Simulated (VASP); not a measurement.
**Driving VASP from ASE on PW**

Do ASE scripts that read PW from different structure formats give one answer, and do several routes find one equilibrium volume? All runs use PBEsol. Left out of this account: 1 further run (self-consistent run: a reference on another mesh). The start is a cell from a database of measured crystal structures.

Program: VASP 6.6.1. Level of theory: PBEsol; plane waves and PAW (P, W). Results are calculated unless marked as measured.

## Step 1: The structure

The structure is orthorhombic, space group Pnma (No. 62). Conventional cell: a = 5.717 Å, b = 3.238 Å, c = 6.219 Å, α = 90.00°, β = 90.00°, γ = 90.00°. Nearest to P lie 5 W at 2.36 to 2.51 Å. Nearest to W lie 5 P at 2.36 to 2.51 Å. Farther neighbours are not listed.

As a file:

```xyz
8
Lattice="5.7170 0.0000 0.0000 0.0000 3.2380 0.0000 0.0000 0.0000 6.2190" Properties=species:S:1:pos:R:3 pbc="T T T"
P     4.5736    2.4285    3.8558
P     1.1434    0.8095    2.3632
P     4.0019    0.8095    0.7463
P     1.7151    2.4285    5.4727
W     0.0000    2.4285    1.0883
W     0.0000    0.8095    5.1307
W     2.8585    0.8095    4.1978
W     2.8585    2.4285    2.0212
```

## Step 2: Self-consistent run (PBEsol, through ASE)

A single point through ASE, with the structure read from a POSCAR.

File run.py:

```python
import numpy as np
from ase.calculators.vasp import Vasp
from ase.io import read
from ase.dft.bandgap import bandgap

atoms = read('structure.vasp')

calc = Vasp(
    xc='pbesol',
    pp='PBE',
    prec='Accurate',
    encut=400,
    ediff=1e-06,
    nelm=100,
    ismear=-1,
    sigma=0.05,
    lreal=False,
    algo='Normal',
    nbands=30,
    lasph=True,
    lorbit=11,
    lwave=False,
    lcharg=False,
    kpar=8,
    isif=2,
    pp_version='64',
    setups={'P': '', 'W': ''},
    kpts=(5, 9, 5),
    gamma=True,
    txt='vasp.out',
)
atoms.calc = calc

print("energy (eV):", round(atoms.get_potential_energy(), 6))
print("Fermi level (eV):", round(calc.get_fermi_level(), 4))
print("forces (eV/A):")
print(np.round(atoms.get_forces(), 4))
print("stress (GPa, Voigt, tension positive):", np.round(atoms.get_stress() * 160.21766, 3))
gap, p1, p2 = bandgap(calc, direct=False)
print("gap on the mesh (eV):", round(gap, 4))
```

File structure.vasp:

```
PW
1.0
    5.7170000000      0.0000000000      0.0000000000
    0.0000000000      3.2380000000      0.0000000000
    0.0000000000      0.0000000000      6.2190000000
P W
4 4
Direct
    0.8000000000      0.7500000000      0.6200000000
    0.2000000000      0.2500000000      0.3800000000
    0.7000000000      0.2500000000      0.1200000000
    0.3000000000      0.7500000000      0.8800000000
    0.0000000000      0.7500000000      0.1750000000
    0.0000000000      0.2500000000      0.8250000000
    0.5000000000      0.2500000000      0.6750000000
    0.5000000000      0.7500000000      0.3250000000
```

The projector-augmented-wave data sets are P and W (PBE family, release 64).

Command:

```
> export ASE_VASP_COMMAND="mpirun -np 8 vasp_std"
> python run.py
```

The program printed:

```text
energy (eV): -79.692223
Fermi level (eV): 9.3713
forces (eV/A):
[[-0.1858  0.     -2.9632]
 [ 0.1858  0.      2.9632]
 [ 0.1858 -0.     -2.9632]
 [-0.1858 -0.      2.9632]
 [-0.239   0.      0.5542]
 [ 0.239   0.     -0.5542]
 [ 0.239   0.      0.5542]
 [-0.239   0.     -0.5542]]
stress (GPa, Voigt, tension positive): [-13.381 -21.078 -12.923  -0.     -0.     -0.   ]
gap on the mesh (eV): 0.0
```

It took 20 s on 8 MPI ranks of Intel Xeon Platinum 8488C (Sapphire Rapids), shared host; peak memory 2 GiB; 2.4 min of CPU time.

Lines that name or quote the potential files are left out of all logs, and their timing lines are given in words.

The INCAR that ASE wrote:

```
ENCUT = 400.000000
SIGMA = 0.050000
EDIFF = 1.00e-06
ALGO = Normal
GGA = PS
PREC = Accurate
ISIF = 2
ISMEAR = -1
KPAR = 8
LORBIT = 11
NBANDS = 30
NELM = 100
LASPH = .TRUE.
LCHARG = .FALSE.
LWAVE = .FALSE.
LREAL = .FALSE.
```

ASE turned this into the KPOINTS:

```
KPOINTS created by Atomic Simulation Environment
0
Gamma
5 9 5
0 0 0
```

vasp.out:

```text
[banner, memory and clock lines left out]
running    8 mpi-ranks, on    1 nodes
 distrk:  each k-point on    1 cores,    8 groups
 distr:  one band on    1 cores,    1 groups

 POSCAR found type information on POSCAR P W
 POSCAR found :  2 types and       8 ions
|                                                                             |
|           W    W    AA    RRRRR   N    N  II  N    N   GGGG   !!!           |
|           W    W   A  A   R    R  NN   N  II  NN   N  G    G  !!!           |
|           W    W  A    A  R    R  N N  N  II  N N  N  G       !!!           |
|           W WW W  AAAAAA  RRRRR   N  N N  II  N  N N  G  GGG   !            |
|           WW  WW  A    A  R   R   N   NN  II  N   NN  G    G                |
|           W    W  A    A  R    R  N    N  II  N    N   GGGG   !!!           |
|                                                                             |
|     For optimal performance we recommend to set                             |
|       NCORE = 2 up to number-of-cores-per-socket                            |
|     NCORE specifies how many cores store one orbital (NPAR=cpu/NCORE).      |
|     This setting can greatly improve the performance of VASP for DFT.       |
|     The default, NCORE=1 might be grossly inefficient on modern             |
|     multi-core architectures or massively parallel machines. Do your        |
|     Unfortunately you need to use the default for GW and RPA                |
|     calculations (for HF NCORE is supported but not extensively tested      |
|     yet).                                                                   |
|                                                                             |

|                                                                             |
|               ----> ADVICE to this user running VASP <----                  |
|                                                                             |
|     You enforced a specific xc type in the INCAR file but a different       |
|     [... a line on the potential file left out ...]
|     I HOPE YOU KNOW WHAT YOU ARE DOING!                                     |
|                                                                             |

 LDA part: xc-table for (Slater+PW92), standard interpolation
 POSCAR, INCAR and KPOINTS ok, starting setup
 FFT: planning ... GRIDC
 FFT: planning ... GRID_SOFT
 FFT: planning ... GRID
 WAVECAR not read
 entering main loop
       N       E                     dE             d eps       ncg     rms          rms(c)
DAV:   1     0.132739274666E+03    0.13274E+03   -0.16858E+04  2700   0.106E+03
DAV:   2    -0.695849880518E+02   -0.20232E+03   -0.19398E+03  3410   0.263E+02
DAV:   3    -0.828285514066E+02   -0.13244E+02   -0.12768E+02  3744   0.597E+01
DAV:   4    -0.831765611067E+02   -0.34801E+00   -0.34387E+00  3590   0.100E+01
DAV:   5    -0.831855169837E+02   -0.89559E-02   -0.89130E-02  3678   0.146E+00    0.564E+01
DAV:   6    -0.802523822283E+02    0.29331E+01   -0.86545E+00  3882   0.123E+01    0.262E+01
DAV:   7    -0.797365997717E+02    0.51578E+00   -0.11767E+00  3322   0.511E+00    0.749E+00
DAV:   8    -0.797158675851E+02    0.20732E-01   -0.17236E-01  3760   0.206E+00    0.827E-01
DAV:   9    -0.797098810408E+02    0.59865E-02   -0.13296E-02  3332   0.539E-01    0.520E-01
DAV:  10    -0.797093759085E+02    0.50513E-03   -0.65219E-03  3656   0.351E-01    0.165E-01
DAV:  11    -0.797093414856E+02    0.34423E-04   -0.57370E-04  3552   0.108E-01    0.843E-02
DAV:  12    -0.797093488137E+02   -0.73281E-05   -0.56772E-05  3274   0.360E-02    0.436E-02
DAV:  13    -0.797093420664E+02    0.67474E-05   -0.38751E-05  3314   0.272E-02    0.566E-03
DAV:  14    -0.797093419223E+02    0.14402E-06   -0.30044E-06  2640   0.100E-02
   1 F= -.79709342E+02 E0= -.79692223E+02  d E =-.342388E-01
```

OUTCAR, selected parts (step 2):

```text
ion  position               nearest neighbor table
   1  0.800  0.750  0.620-   6 2.36   6 2.36   7 2.38   7 2.38   8 2.51   5 2.99
   2  0.200  0.250  0.380-   5 2.36   5 2.36   8 2.38   8 2.38   7 2.51   6 2.99
   3  0.700  0.250  0.120-   8 2.36   8 2.36   5 2.38   5 2.38   6 2.51   7 2.99
   4  0.300  0.750  0.880-   7 2.36   7 2.36   6 2.38   6 2.38   5 2.51   8 2.99
   5  0.000  0.750  0.175-   2 2.36   2 2.36   3 2.38   3 2.38   4 2.51   6 2.71   6 2.71   1 2.99
                             8 3.01   8 3.01
   6  0.000  0.250  0.825-   1 2.36   1 2.36   4 2.38   4 2.38   3 2.51   5 2.71   5 2.71   2 2.99
                             7 3.01   7 3.01
   7  0.500  0.250  0.675-   4 2.36   4 2.36   1 2.38   1 2.38   2 2.51   8 2.71   8 2.71   3 2.99
                             6 3.01   6 3.01
   8  0.500  0.750  0.325-   3 2.36   3 2.36   2 2.38   2 2.38   1 2.51   7 2.71   7 2.71   4 2.99
                             5 3.01   5 3.01

  LATTYP: Found a simple orthorhombic cell.
 ALAT       =     3.2380000000
 B/A-ratio  =     1.7655960469
 C/A-ratio  =     1.9206300185

 Subroutine GETGRP returns: Found  8 space group operations
 (whereof  2 operations were pure point group operations)

The static configuration has the point symmetry S_2 .
 The point group associated with its full space group is D_2h.

 Found     45 irreducible k-points:

   k-points           NKPTS =     45   k-points in BZ     NKDIM =     45   number of bands    NBANDS=     30

   dimension x,y,z NGX =    40 NGY =   24 NGZ =   42
   dimension x,y,z NGXF=    80 NGYF=   48 NGZF=   84

   ENCUT  =  400.0 eV  29.40 Ry    5.42 a.u.   9.32  5.28 10.14*2*pi/ulx,y,z

   NELECT =      44.0000    total number of electrons

 k-points in reciprocal lattice and weights: KPOINTS created by Atomic Simulation Env
   0.00000000  0.00000000  0.00000000       0.004
   0.20000000  0.00000000  0.00000000       0.009
   0.40000000  0.00000000  0.00000000       0.009
   0.00000000  0.11111111  0.00000000       0.009
   0.20000000  0.11111111  0.00000000       0.018
   0.40000000  0.11111111  0.00000000       0.018
   0.00000000  0.22222222  0.00000000       0.009
   0.20000000  0.22222222  0.00000000       0.018
   0.40000000  0.22222222  0.00000000       0.018
[...]
0.20000000  0.44444444  0.40000000       0.036
   0.40000000  0.44444444  0.40000000       0.036

 average (electrostatic) potential at core
       1 -79.8629       2 -79.8629       3 -79.8629       4 -79.8629       5 -36.0851
       6 -36.0851       7 -36.0851       8 -36.0851

 E-fermi :   9.3713

 k-point     1 :       0.0000    0.0000    0.0000
  band No.  band energies     occupation
    ...
     20       7.8616      2.00000
     21       8.3888      2.00000
     22       8.6360      2.00000
     23       8.7370      1.99999
     24       8.9963      1.99889
     25      10.2815      0.00000
     26      10.6041      0.00000
     27      10.6386      0.00000
     28      10.8556      0.00000
     29      11.6304      0.00000
    ...

 k-point     2 :       0.2000    0.0000    0.0000
  band No.  band energies     occupation
    ...
     19       7.6753      2.00000
     20       7.7630      2.00000
     21       8.1176      2.00000
     22       8.1783      2.00000
     23       9.2551      1.82163
     24       9.9980      0.00001
     25      10.1512      0.00000
     26      10.5910      0.00000
     27      10.6822      0.00000
     28      10.8855      0.00000
    ...

 k-point     3 :       0.4000    0.0000    0.0000
  band No.  band energies     occupation
    ...
     18       6.8684      2.00000
     19       7.5322      2.00000
     20       7.7291      2.00000
     21       8.0334      2.00000
     22       8.2729      2.00000
     23       9.8528      0.00013
     24      10.3087      0.00000
     25      10.8115      0.00000
     26      10.8504      0.00000
     27      10.9229      0.00000
    ...

  Total        9.6148879     15.1452045      9.2856682      0.0000000      0.0000000      0.0000000
  in kB      133.8101984    210.7755017    129.2284549      0.0000000      0.0000000      0.0000000
  external PRESSURE =     157.9380517 kB  Pullay stress =       0.0000000 kB

  energy-cutoff  :      400.00
  volume of cell :      115.12
      direct lattice vectors                 reciprocal lattice vectors
     5.717000000  0.000000000  0.000000000     0.174916914  0.000000000  0.000000000
     0.000000000  3.238000000  0.000000000     0.000000000  0.308832613  0.000000000
     0.000000000  0.000000000  6.219000000     0.000000000  0.000000000  0.160797556

 POSITION                                       TOTAL-FORCE (eV/Angst)
 -----------------------------------------------------------------------------------
      4.57360      2.42850      3.85578        -0.185753      0.000000     -2.963152
      1.14340      0.80950      2.36322         0.185753      0.000000      2.963152
      4.00190      0.80950      0.74628         0.185753     -0.000000     -2.963152
      1.71510      2.42850      5.47272        -0.185753     -0.000000      2.963152
      0.00000      2.42850      1.08832        -0.238983      0.000000      0.554226
      0.00000      0.80950      5.13068         0.238983      0.000000     -0.554226
      2.85850      0.80950      4.19782         0.238983      0.000000      0.554226
      2.85850      2.42850      2.02118        -0.238983      0.000000     -0.554226
 -----------------------------------------------------------------------------------
    total drift:                               -0.000000     -0.000000      0.000000

  FREE ENERGIE OF THE ION-ELECTRON SYSTEM (eV)
  ---------------------------------------------------
  free  energy   TOTEN  =       -79.7093419223 eV

  energy  without entropy=      -79.6751030975  energy(sigma->0) =      -79.69222251

 total charge
# of ion       s       p       d       tot
------------------------------------------
    1        1.017   1.533   0.000   2.550
    2        1.017   1.533   0.000   2.550
    3        1.017   1.533   0.000   2.550
    4        1.017   1.533   0.000   2.550
    5        0.615   0.738   4.554   5.907
    6        0.615   0.738   4.554   5.907
    7        0.615   0.738   4.554   5.907
    8        0.615   0.738   4.554   5.907
--------------------------------------------------
tot          6.525   9.085  18.216  33.826

[... 3 further parts left out ...]
```

The PAW data sets were made with PBE, which is usual practice but a small mismatch for other functionals. At this level the cell is under a pressure of 15.8 GPa, so at these settings it is away from equilibrium. The data set W keeps the semicore shell frozen, which is cheaper and a little less accurate.

This step gave:

```yaml
scf_cycles: 14
electrons: 44
bands: 30
irreducible_k_points: 45
symmetry_operations: 8
free_energy_toten: -79.7093 eV
energy_at_zero_smearing: -79.6922 eV
fermi_energy: 9.371 eV
pressure: 15.79 GPa
metallic: yes
```

Force by atom:

| atom | x (eV/Å) | y (eV/Å) | z (eV/Å) | size |
| --- | --- | --- | --- | --- |
| P1 | -0.19 | 0.00 | -2.96 | 2.97 |
| P2 | 0.19 | 0.00 | 2.96 | 2.97 |
| P3 | 0.19 | 0.00 | -2.96 | 2.97 |
| P4 | -0.19 | 0.00 | 2.96 | 2.97 |
| W5 | -0.24 | 0.00 | 0.55 | 0.60 |
| W6 | 0.24 | 0.00 | -0.55 | 0.60 |
| W7 | 0.24 | 0.00 | 0.55 | 0.60 |
| W8 | -0.24 | 0.00 | -0.55 | 0.60 |

The pressure is 15.79 GPa and the largest force 2.969 eV/Å, so the cell is not at a minimum at these settings.

(Continued in part 2 of 4.)

[Lines on the potential files, build, host, timing and source positions are cut from VASP's logs without a mark.]

[Logs are printed without paths, hosts, clocks, repeated set-up lines and the standing remarks that a program may print on its own settings, such as how far it seeks lower states.]

[Hosts, paths, dates, database ids (printed as entryN), source tags and the programs' standing remarks are cut or masked in the printed files.]

[A measured line is paired with the nearest computed mode of its activity, which favours agreement.]

[In band tables of VASP the shares of atoms and orbitals are scaled to a sum of 1 inside the atoms' spheres.]
